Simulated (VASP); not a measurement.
# LiInPt (P-6m2) in VASP: notebook

Runs on LiInPt. Level: PBEsol. Tasks: electric field gradients.

Everything below comes from runs of VASP 6.6.1. Logs are shortened: lines on timing, memory, paths and dates and some standing lists are left out, and cuts for length are marked.

## 1. The cell of the first run

It takes space group P-6m2 (No. 187, hexagonal). The conventional cell has a = 3.698 Å, b = 3.698 Å, c = 2.526 Å, α = 90.00°, β = 90.00°, γ = 120.00°. Li (site symmetry -6m2) has 3 Pt at 2.14 Å and 6 In at 2.48 Å and 2 Li at 2.53 Å within 2.8 Å. Within 3.3 Å of In (site symmetry -6m2) lie 6 Pt at 2.48 Å and 6 Li at 2.48 Å and 2 In at 2.53 Å. Within 2.8 Å of Pt (site symmetry -6m2) lie 3 Li at 2.14 Å and 6 In at 2.48 Å and 2 Pt at 2.53 Å.

## 2. Electric field gradients, PBEsol (9.97 Å³/atom)

INCAR

```
ALGO = Normal
EDIFF = 1E-8
ENCUT = 650
GGA = PS
GGA_COMPAT = False
ISIF = 2
ISMEAR = -1
LASPH = True
LCHARG = False
LEFG = True
LREAL = False
LWAVE = False
NBANDS = 20
NELM = 120
PREC = Accurate
SIGMA = 0.05
```

KPOINTS

```
k-points
0
Gamma
  9 9 12
```

POSCAR

```
LiInPt
1.0
    3.6981547394      0.0000000000      0.0000000000
   -1.8490773697      3.2026959514      0.0000000000
    0.0000000000      0.0000000000      2.5257310294
Li In Pt
1 1 1
Direct
    0.0000000000      0.0000000000      0.0000000000
    0.3333333333      0.6666666667      0.5000000000
    0.6666666667      0.3333333333      0.0000000000
```

Potentials or basis: VASP PAW PBE potentials, release 64 (Li_sv, In_d, Pt).

Command:

```sh
cat potpaw_PBE.64/Li_sv/POTCAR potpaw_PBE.64/In_d/POTCAR potpaw_PBE.64/Pt/POTCAR > POTCAR
mpirun -np 1 vasp_std > vasp.out
```

OUTCAR:

```text
EDIFF = 1E-8
   ENCUT = 650
   GGA = PS
   ISIF = 2
   ISMEAR = -1
   LASPH = True
   LREAL = False
   NELM = 120
   PREC = Accurate

 ion  position               nearest neighbor table
   1  0.000  0.000  0.000-   3 2.14   3 2.14   3 2.14   2 2.48   2 2.48   2 2.48   2 2.48   2 2.48
                             2 2.48
   2  0.333  0.667  0.500-   3 2.48   3 2.48   1 2.48   1 2.48   3 2.48   3 2.48   1 2.48   1 2.48
                             1 2.48   1 2.48   3 2.48   3 2.48
   3  0.667  0.333  0.000-   1 2.14   1 2.14   1 2.14   2 2.48   2 2.48   2 2.48   2 2.48   2 2.48
                             2 2.48

  LATTYP: Found a hexagonal cell.
 ALAT       =     3.6981547394
 C/A-ratio  =     0.6829706184

  Lattice vectors:

 A1 = (   3.6981547394,   0.0000000000,   0.0000000000)
 A2 = (  -1.8490773697,   3.2026959514,   0.0000000000)
 A3 = (   0.0000000000,   0.0000000000,   2.5257310294)

Analysis of symmetry for initial positions (statically):
=====================================================================
 Subroutine PRICEL returns:
 Original cell was already a primitive cell.

 Routine SETGRP: Setting up the symmetry group for a
 hexagonal supercell.

 Subroutine GETGRP returns: Found 12 space group operations
 (whereof 12 operations were pure point group operations)
 out of a pool of 24 trial point group operations.

The static configuration has the point symmetry D_3h.

Analysis of symmetry for dynamics (positions and initial velocities):
=====================================================================
 Subroutine PRICEL returns:
 Original cell was already a primitive cell.

 Routine SETGRP: Setting up the symmetry group for a
 hexagonal supercell.

 Subroutine GETGRP returns: Found 12 space group operations
 (whereof 12 operations were pure point group operations)
 out of a pool of 24 trial point group operations.

The dynamic configuration has the point symmetry D_3h.

 Subroutine INISYM returns: Found 12 space group operations
 (whereof 12 operations are pure point group operations),
 and found     1 'primitive' translations

----------------------------------------------------------------------------------------

[... 136 lines left out ...]
  ext. energy  EPLUGINS =         0.00000000
  ---------------------------------------------------
  free energy    TOTEN  =        -8.03808084 eV

  energy without entropy =       -8.03443077  energy(sigma->0) =       -8.03625580

 E-fermi :  16.2749     XC(G=0): -14.0171

 val. band max:       16.2227746054   @ k =   0.3333  -0.0000   0.5000
 cond. band min:      16.4359802347   @ k =   0.1111   0.1111   0.0833
 fundamental gap:      0.2132056293
 Fermi energy:        16.2748805176

 k-point     1 :       0.0000    0.0000    0.0000
  band No.  band energies     occupation
      1     -29.6881      2.00000
      2      -1.2501      2.00000
      3       0.1314      2.00000
      4       0.1314      2.00000
      5       0.7081      2.00000
      6       0.7081      2.00000
[... 541 lines left out ...]
     19      31.2551      0.00000
     20      31.6017      0.00000

 [... further k-points ...]

------------------------ aborting loop because EDIFF is reached ----------------------------------------

  FORCE on cell =-STRESS in cart. coord.  units (eV):
  Direction    XX          YY          ZZ          XY          YZ          ZX
  --------------------------------------------------------------------------------------
  -------------------------------------------------------------------------------------
  Total       29.2420538     29.2420538     29.0784517      0.0000000      0.0000000      0.0000000
  in kB     1566.1399399   1566.1399399   1557.3777697      0.0000000      0.0000000      0.0000000
  external PRESSURE =    1563.2192165 kB  Pullay stress =       0.0000000 kB

 VOLUME and BASIS-vectors are now :
 -----------------------------------------------------------------------------
  energy-cutoff  :      650.00
  volume of cell :       29.91
      direct lattice vectors                 reciprocal lattice vectors
     3.698154739  0.000000000  0.000000000     0.270405126  0.156118473  0.000000000
    -1.849077370  3.202695951  0.000000000     0.000000000  0.312236945  0.000000000
     0.000000000  0.000000000  2.525731029     0.000000000  0.000000000  0.395924977

 POSITION                                       TOTAL-FORCE (eV/Angst)
 -----------------------------------------------------------------------------------
      0.00000      0.00000      0.00000        -0.000000     -0.000000      0.000000
     -0.00000      2.13513      1.26287        -0.000000      0.000000      0.000000
      1.84908      1.06757      0.00000         0.000000      0.000000      0.000000
 -----------------------------------------------------------------------------------
    total drift:                                0.000000     -0.000000     -0.000000

  FREE ENERGIE OF THE ION-ELECTRON SYSTEM (eV)
  ---------------------------------------------------
  free  energy   TOTEN  =        -8.0380808427 eV

  energy  without entropy=       -8.0344307660  energy(sigma->0) =       -8.03625580

 Electric field gradients (V/A^2)
---------------------------------------------------------------------
 ion       V_xx      V_yy      V_zz      V_xy      V_xz      V_yz
---------------------------------------------------------------------
   1      -0.519    -0.521     1.040    -0.002    -0.000    -0.000
   2      -0.887    -0.888     1.775    -0.000     0.000    -0.000
   3      90.207    90.207  -180.414    -0.000     0.000    -0.000
---------------------------------------------------------------------

 Electric field gradients after diagonalization (V/A^2)
 (convention: |V_zz| > |V_xx| > |V_yy|)
----------------------------------------------------------------------
 ion       V_xx      V_yy      V_zz     asymmetry (V_yy - V_xx)/ V_zz
----------------------------------------------------------------------
   1      -0.522    -0.518     1.040       0.004
   2      -0.888    -0.887     1.775       0.001
   3      90.207    90.207  -180.414       0.000
----------------------------------------------------------------------

           NMR quadrupolar parameters

 Cq : quadrupolar parameter    Cq=e*Q*V_zz/h
 eta: asymmetry parameters     (V_yy - V_xx)/ V_zz
 Q  : nuclear electric quadrupole moment in mb (millibarn)
----------------------------------------------------------------------
 ion       Cq(MHz)       eta       Q (mb)
----------------------------------------------------------------------
   1       0.003       0.004       1.000
   2       0.004       0.001       1.000
   3      -0.436       0.000       1.000
----------------------------------------------------------------------
```

OSZICAR:

```text
N       E                     dE             d eps       ncg     rms          rms(c)
DAV:   1     0.232012395220E+03    0.23201E+03   -0.14704E+04  3504   0.225E+03
DAV:   2     0.803516580161E+01   -0.22398E+03   -0.21410E+03  3452   0.460E+02
DAV:   3    -0.830278422706E+01   -0.16338E+02   -0.16049E+02  3808   0.113E+02
DAV:   4    -0.895069833417E+01   -0.64791E+00   -0.64430E+00  4616   0.188E+01
DAV:   5    -0.897228439823E+01   -0.21586E-01   -0.21578E-01  4436   0.343E+00    0.233E+01
DAV:   6    -0.824499023400E+01    0.72729E+00   -0.10940E+00  4624   0.143E+01    0.114E+01
DAV:   7    -0.805537036455E+01    0.18962E+00   -0.20786E-01  4736   0.103E+01    0.300E+00
DAV:   8    -0.803947726416E+01    0.15893E-01   -0.24965E-02  3864   0.164E+00    0.101E+00
DAV:   9    -0.803803379450E+01    0.14435E-02   -0.47140E-03  4564   0.109E+00    0.188E-01
DAV:  10    -0.803807058439E+01   -0.36790E-04   -0.44863E-04  4772   0.371E-01    0.749E-02
DAV:  11    -0.803808053681E+01   -0.99524E-05   -0.30821E-05  4416   0.613E-02    0.834E-03
DAV:  12    -0.803808092783E+01   -0.39102E-06   -0.39908E-06  4268   0.159E-02    0.593E-03
DAV:  13    -0.803808094416E+01   -0.16333E-07   -0.17000E-07  4324   0.351E-03    0.114E-03
DAV:  14    -0.803808085792E+01    0.86239E-07   -0.49955E-08  3868   0.195E-03    0.557E-04
DAV:  15    -0.803808084268E+01    0.15240E-07   -0.10672E-09  2736   0.391E-04    0.217E-04
DAV:  16    -0.803808084275E+01   -0.63210E-10   -0.38271E-10  2416   0.253E-04
   1 F= -.80380808E+01 E0= -.80362558E+01  d E =-.365008E-02
```

Wall time 26 s (1 thread of Intel Xeon 6975P-C (Granite Rapids), shared host); peak memory 0.22 GiB.

What came out:

- Free energy: -8.0381 eV
- Pressure: 156.3 GPa
- Band gap on the k mesh: zero (bands 13 and 14 overlap by 6.88 eV)
- Largest electric field gradient by atom: Li +1.0; In +1.8; Pt -180.4 V/Å²

Levels at points of the mesh, in eV from the Fermi level:
| k point | band 10 | band 11 | band 12 | band 13 | band 14 | band 15 | band 16 | band 17 |
| --- | --- | --- | --- | --- | --- | --- | --- | --- |
| (0.00, 0.00, 0.00) | -7.63 | -2.90 | -2.90 | 3.25 | 3.25 | 6.73 | 7.14 | 7.14 |
| (0.00, 0.00, 0.50) | -6.29 | -4.88 | -4.88 | 1.67 | 6.08 | 6.08 | 7.26 | 8.04 |

Electric field gradients, principal values (V/Å²):
| atom | least | middle | greatest (by size) |
| --- | --- | --- | --- |
| 1 Li | -0.518 | -0.522 | 1.040 |
| 2 In | -0.887 | -0.888 | 1.775 |
| 3 Pt | 90.207 | 90.207 | -180.414 |

Caveat: the cell stands under pressure; without QUAD_EFG the Cq values of the log hold for a quadrupole moment of 1 mb, not for the nuclei; the PAW data sets were made with another functional, which shifts forces and pressure a little; spin-orbit coupling is left out, which moves the levels of the heavy elements.

## 3. Electric field gradients, PBEsol (12.46 Å³/atom)

This run uses another cell than the first one, of 12.46 Å³/atom.

INCAR

```
PREC = Accurate
ENCUT = 650
EDIFF = 1E-8
ISMEAR = -1
SIGMA = 0.05
LREAL = F
LASPH = T
NELM = 120
ALGO = Normal
ISIF = 2
LWAVE = F
LCHARG = F
GGA = PS
LEFG = T
NBANDS = 20
GGA_COMPAT = F
```

KPOINTS

```
Automatic mesh
0
Gamma
  9 9 12
```

POSCAR

```
LiInPt
1.0
    4.0179494252      0.0000000000      0.0000000000
   -2.0089747126      3.4796462734      0.0000000000
    0.0000000000      0.0000000000      2.6745969138
Li In Pt
1 1 1
Direct
    0.0000000000      0.0000000000      0.0000000000
    0.3333333333      0.6666666667      0.5000000000
    0.6666666667      0.3333333333      0.0000000000
```

Potentials or basis: VASP PAW PBE potentials, release 64 (Li_sv, In_d, Pt).

Command:

```sh
cat potpaw_PBE.64/Li_sv/POTCAR potpaw_PBE.64/In_d/POTCAR potpaw_PBE.64/Pt/POTCAR > POTCAR
mpirun -np 1 vasp_std > vasp.out
```

OUTCAR:

```text
PREC = Accurate
   ENCUT = 650
   EDIFF = 1E-8
   ISMEAR = -1
   LREAL = F
   LASPH = T
   NELM = 120
   ISIF = 2
   GGA = PS

 ion  position               nearest neighbor table
   1  0.000  0.000  0.000-   3 2.32   3 2.32   3 2.32   2 2.68   2 2.68   2 2.68   2 2.68   2 2.68
                             2 2.68
   2  0.333  0.667  0.500-   1 2.68   1 2.68   3 2.68   3 2.68   3 2.68   3 2.68   1 2.68   1 2.68
                             1 2.68   1 2.68   3 2.68   3 2.68
   3  0.667  0.333  0.000-   1 2.32   1 2.32   1 2.32   2 2.68   2 2.68   2 2.68   2 2.68   2 2.68
                             2 2.68

  LATTYP: Found a hexagonal cell.
 ALAT       =     4.0179494252
 C/A-ratio  =     0.6656621651

  Lattice vectors:

 A1 = (   4.0179494252,   0.0000000000,   0.0000000000)
 A2 = (  -2.0089747126,   3.4796462734,   0.0000000000)
 A3 = (   0.0000000000,   0.0000000000,   2.6745969138)

Analysis of symmetry for initial positions (statically):
[... 753 lines left out ...]
     0.000000000  0.000000000  2.674596914     0.000000000  0.000000000  0.373888116

 POSITION                                       TOTAL-FORCE (eV/Angst)
 -----------------------------------------------------------------------------------
      0.00000      0.00000      0.00000        -0.000000      0.000000      0.000000
     -0.00000      2.31976      1.33730         0.000000     -0.000000      0.000000
      2.00897      1.15988      0.00000        -0.000000      0.000000      0.000000
 -----------------------------------------------------------------------------------
    total drift:                               -0.000000      0.000000     -0.000000

  FREE ENERGIE OF THE ION-ELECTRON SYSTEM (eV)
  ---------------------------------------------------
  free  energy   TOTEN  =       -12.3397974825 eV

  energy  without entropy=      -12.3333710217  energy(sigma->0) =      -12.33658425

 Electric field gradients (V/A^2)
---------------------------------------------------------------------
 ion       V_xx      V_yy      V_zz      V_xy      V_xz      V_yz
---------------------------------------------------------------------
   1      -0.701    -0.704     1.405    -0.003    -0.000    -0.000
   2       1.673     1.675    -3.348     0.001     0.000     0.000
   3      77.331    77.331  -154.663     0.000     0.000    -0.000
---------------------------------------------------------------------

 Electric field gradients after diagonalization (V/A^2)
 (convention: |V_zz| > |V_xx| > |V_yy|)
----------------------------------------------------------------------
 ion       V_xx      V_yy      V_zz     asymmetry (V_yy - V_xx)/ V_zz
----------------------------------------------------------------------
   1      -0.706    -0.699     1.405       0.005
   2       1.676     1.672    -3.348       0.001
   3      77.332    77.331  -154.663       0.000
----------------------------------------------------------------------

           NMR quadrupolar parameters

 Cq : quadrupolar parameter    Cq=e*Q*V_zz/h
 eta: asymmetry parameters     (V_yy - V_xx)/ V_zz
 Q  : nuclear electric quadrupole moment in mb (millibarn)
----------------------------------------------------------------------
 ion       Cq(MHz)       eta       Q (mb)
----------------------------------------------------------------------
   1       0.003       0.005       1.000
   2      -0.008       0.001       1.000
   3      -0.374       0.000       1.000
----------------------------------------------------------------------
```

OSZICAR:

```text
N       E                     dE             d eps       ncg     rms          rms(c)
DAV:   1     0.222954992097E+03    0.22295E+03   -0.14306E+04  3384   0.206E+03
DAV:   2     0.460073659679E+01   -0.21835E+03   -0.20851E+03  3416   0.440E+02
DAV:   3    -0.124187141712E+02   -0.17019E+02   -0.16703E+02  3800   0.112E+02
DAV:   4    -0.131342283817E+02   -0.71551E+00   -0.71124E+00  4744   0.195E+01
DAV:   5    -0.131619857589E+02   -0.27757E-01   -0.27749E-01  4384   0.375E+00    0.139E+01
DAV:   6    -0.124718275588E+02    0.69016E+00   -0.20312E+00  4052   0.134E+01    0.571E+00
DAV:   7    -0.123652977476E+02    0.10653E+00   -0.14908E-01  4840   0.755E+00    0.256E+00
DAV:   8    -0.123423102149E+02    0.22988E-01   -0.29850E-02  5212   0.153E+00    0.787E-01
DAV:   9    -0.123398294471E+02    0.24808E-02   -0.36032E-03  4520   0.946E-01    0.161E-01
DAV:  10    -0.123397909894E+02    0.38458E-04   -0.16484E-04  4736   0.196E-01    0.557E-02
DAV:  11    -0.123397964115E+02   -0.54221E-05   -0.20811E-05  5028   0.469E-02    0.118E-02
DAV:  12    -0.123397975118E+02   -0.11003E-05   -0.24287E-06  4580   0.142E-02    0.459E-03
DAV:  13    -0.123397974895E+02    0.22330E-07   -0.21858E-07  4456   0.384E-03    0.764E-04
DAV:  14    -0.123397974996E+02   -0.10077E-07   -0.15963E-08  3388   0.113E-03    0.313E-04
DAV:  15    -0.123397974774E+02    0.22211E-07   -0.28840E-09  2632   0.537E-04    0.466E-05
DAV:  16    -0.123397974825E+02   -0.51309E-08   -0.61884E-10  2460   0.240E-04
   1 F= -.12339797E+02 E0= -.12336584E+02  d E =-.642646E-02
```

Run time: 35 s. Hardware: 1 thread of Intel Xeon 6975P-C (Granite Rapids), shared host; peak memory 0.25 GiB.

What came out:

```
Free energy                             : -12.3398 eV
Pressure                                : 46.5 GPa
Band gap on the k mesh                  : zero (bands 13 and 14 overlap by 6.06 eV)
Largest electric field gradient by atom : Li +1.4; In -3.3; Pt -154.7 V/Å²
```

Electric field gradients, principal values (V/Å²):
```csv
atom,least,middle,greatest (by size)
1 Li,-0.699,-0.706,1.405
2 In,1.672,1.676,-3.348
3 Pt,77.331,77.332,-154.663
```

Caveat: the cell stands under pressure; without QUAD_EFG the Cq values of the log hold for a quadrupole moment of 1 mb, not for the nuclei; the PAW data sets were made with another functional, which shifts forces and pressure a little; spin-orbit coupling is left out, which moves the levels of the heavy elements.
